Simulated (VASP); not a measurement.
Level of theory: LDA (Ceperley-Alder, Perdew-Zunger), VASP's LDA PAW potentials (set 64) (plane waves; VASP 6.6.1).

VASP ran on this input.

POSCAR:
```
HgTe
10.0950380
  0.4393617104   0.0000000000   0.0000000000
 -0.2196808552   0.3804983766   0.0000000000
  0.0000000000   0.0000000000   0.9999999530
Hg Te
3 3
Cart
  0.0779271754   0.1349738178   0.0000000000
  0.2835073597   0.0000000000   0.3333329843
 -0.1417536798   0.2455245588   0.6666669687
  0.0981655924   0.1700277820   0.4999999765
  0.2430305255   0.0000000000   0.8333329608
  0.3178464477   0.2104705945   0.1666669922
```

### INCAR
```
! general
SYSTEM  = HgTe
PREC    = Accurate
ENCUT   = 400   ! plane-wave cut-off (eV)
LREAL   = .FALSE.
LASPH   = .TRUE.   ! aspherical one-centre terms
ICHARG  = 11   ! fixed density

! electronic loop
EDIFF   = 1E-7
NELM    = 100   ! most electronic steps
ALGO    = Normal   ! blocked Davidson
LMAXMIX = 6   ! l cut-off of mixed one-centre charges

! smearing
ISMEAR  = 0
SIGMA   = 0.05   ! width (eV)

! output
LWAVE   = .FALSE.
LCHARG  = .FALSE.
LORBIT  = 11   ! lm-projected
```

### KPOINTS
```
k-points along high-symmetry lines
10
Line-mode
Reciprocal
  0.000000   0.000000   0.000000 ! GAMMA
  0.500000   0.000000   0.000000 ! M

  0.500000   0.000000   0.000000 ! M
  0.333333   0.333333   0.000000 ! K

  0.333333   0.333333   0.000000 ! K
  0.000000   0.000000   0.000000 ! GAMMA

  0.000000   0.000000   0.000000 ! GAMMA
  0.000000   0.000000   0.500000 ! A

  0.000000   0.000000   0.500000 ! A
  0.500000   0.000000   0.500000 ! L

  0.500000   0.000000   0.500000 ! L
  0.333333   0.333333   0.500000 ! H

  0.333333   0.333333   0.500000 ! H
  0.000000   0.000000   0.500000 ! A

  0.500000   0.000000   0.500000 ! L
  0.500000   0.000000   0.000000 ! M

  0.333333   0.333333   0.500000 ! H
  0.333333   0.333333   0.000000 ! K
```

POTCAR, in this order: Hg Te (LDA.64 set). Program: vasp_std. Read from the step before: CHGCAR.

Output

File OSZICAR:
```
       N       E                     dE             d eps       ncg     rms          rms(c)
DAV:   1     0.320615383707E+03    0.32062E+03   -0.21386E+04  5760   0.122E+03
DAV:   2     0.281222942809E+01   -0.31780E+03   -0.31202E+03  6504   0.311E+02
DAV:   3    -0.136195395739E+02   -0.16432E+02   -0.16215E+02  6936   0.701E+01
DAV:   4    -0.138364226502E+02   -0.21688E+00   -0.21678E+00  6888   0.735E+00
DAV:   5    -0.138387172444E+02   -0.22946E-02   -0.22945E-02  7016   0.783E-01
DAV:   6    -0.138387764215E+02   -0.59177E-04   -0.59175E-04  7352   0.109E-01
DAV:   7    -0.138387780127E+02   -0.15912E-05   -0.15918E-05  7064   0.168E-02
DAV:   8    -0.138387780710E+02   -0.58331E-07   -0.58234E-07  5416   0.304E-03
   1 F= -.13838778E+02 E0= -.13838778E+02  d E =-.383797E-06
```

**OUTCAR**
```
 val. band max:        4.3414699848   @ k =   0.0000   0.0000   0.5000

 cond. band min:       4.6367076093   @ k =   0.5000   0.0000   0.0000



 k-point     1 :       0.0000    0.0000    0.0000
  band No.  band energies     occupation
      1      -8.1506      2.00000
      2      -7.1747      2.00000
      3      -7.1747      2.00000
      4      -3.2286      2.00000
      5      -3.2285      2.00000
      6      -3.0226      2.00000
      7      -2.9898      2.00000
      8      -2.9898      2.00000
      9      -2.8496      2.00000
     10      -2.6846      2.00000
     11      -2.6846      2.00000
     12      -2.6709      2.00000
     13      -2.5348      2.00000
     14      -2.5348      2.00000
     15      -2.5038      2.00000
     16      -2.4342      2.00000
     17      -2.4342      2.00000
     18      -2.4150      2.00000
     19      -0.5385      2.00000
     20      -0.5385      2.00000
     21       2.6713      2.00000
     22       2.9219      2.00000
     23       3.1582      2.00000
     24       3.1582      2.00000
     25       4.1042      2.00000
     26       4.1576      2.00000
     27       4.1576      2.00000
     28       4.7535      0.00000
     29       6.4786      0.00000
     30       6.4787      0.00000
     31       7.7269      0.00000
     32       7.7270      0.00000

 k-point     2 :       0.0556    0.0000    0.0000
  band No.  band energies     occupation
      1      -8.1302      2.00000
      2      -7.1697      2.00000
      3      -7.1652      2.00000
      4      -3.2373      2.00000
      5      -3.2353      2.00000
      6      -3.0349      2.00000
      7      -2.9799      2.00000
      8      -2.9525      2.00000
      9      -2.8448      2.00000
     10      -2.6855      2.00000
     11      -2.6833      2.00000
     12      -2.6695      2.00000
     13      -2.5432      2.00000
     14      -2.5358      2.00000
     15      -2.4974      2.00000
     16      -2.4320      2.00000
     17      -2.4302      2.00000
...
```

The density is held fixed in this step, so its total energy and stress have no physical meaning. Unless said otherwise, spin-orbit coupling is left out, though it shifts the bands of the heavy elements here.

The structure comes from a computed database's HgTe entry (P3_121); how it stands against other phases isn't given here. It was relaxed first, which changed the volume by -12 %.
